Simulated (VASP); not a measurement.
All values below come from r2SCAN meta-GGA, VASP's PBE PAW potentials (set 64) (plane waves; VASP 6.6.1).

Gaps are without spin-orbit coupling.

Problem. Order these relaxed crystals by band gap, smallest first: GaSb, F-43m (216); CaCl2, Pnnm (58); AlInSb2, P-4m2 (115); Na2Te, Fm-3m (225).

Solution. GaSb, F-43m (216) (0.41 eV), AlInSb2, P-4m2 (115) (0.95 eV), Na2Te, Fm-3m (225) (2.71 eV), CaCl2, Pnnm (58) (6.02 eV)
